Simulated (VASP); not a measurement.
Here is the system:

```
CELL_PARAMETERS angstrom
     -2.10975     2.10975     2.10975
      2.10975    -2.10975     2.10975
      2.10975     2.10975    -2.10975
ATOMIC_POSITIONS crystal
  Rb 0.00000 0.00000 0.00000
```

These are PBEsol GGA, VASP's PBE PAW potentials (set 64) (plane waves; VASP) values and carry that method's errors. Numerical set-up: 500 eV cut-off, 12×12×12 Γ-centred mesh, first-order Methfessel-Paxton smearing of 0.10 eV, potentials Rb_sv.

Energy and stress use the plane-wave basis of the starting cell.

Question: The ions, cell shape and volume at an external pressure of 20.0 GPa are relaxed. Which structure does the run end with?

Answer: 
```
CELL_PARAMETERS angstrom
     -1.87672     1.87672     1.87672
      1.87672    -1.87672     1.87672
      1.87672     1.87672    -1.87672
ATOMIC_POSITIONS crystal
  Rb 0.00000 0.00000 0.00000
```
Space group Im-3m (229), at a tolerance of 0.03 Å.

Question: How do energy and volume change from the first to the last step?

Answer: The energy (σ→0) changes by +999.7 meV/atom and the volume by -29.6 %, in 14 ionic steps.

```tsv
step	E(σ→0) (eV)	max force (eV/Å)	pressure (GPa)	volume (Å³)
1	-0.1844	0.000	9.96	37.56
2	0.8503	0.000	20.45	26.16
3	0.8116	0.000	19.82	26.47
4	0.8118	0.000	19.80	26.47
5	0.8123	0.000	19.83	26.46
6	0.8124	0.000	19.83	26.46
7	0.8124	0.000	19.83	26.46
8	0.8124	0.000	19.83	26.46
9	0.8124	0.000	19.83	26.46
10	0.8125	0.000	19.83	26.46
11	0.8127	0.000	19.82	26.46
12	0.8131	0.000	19.80	26.46
13	0.8138	0.000	19.86	26.45
14	0.8153	0.000	19.88	26.44
```

The compound is Rb in the bcc structure. This run relaxes it under an external pressure of 20 GPa, where real rubidium is no longer bcc but has gone over to other phases, so the compressed bcc cell is hypothetical. Symmetry was kept, so distortions that lower it aren't found.
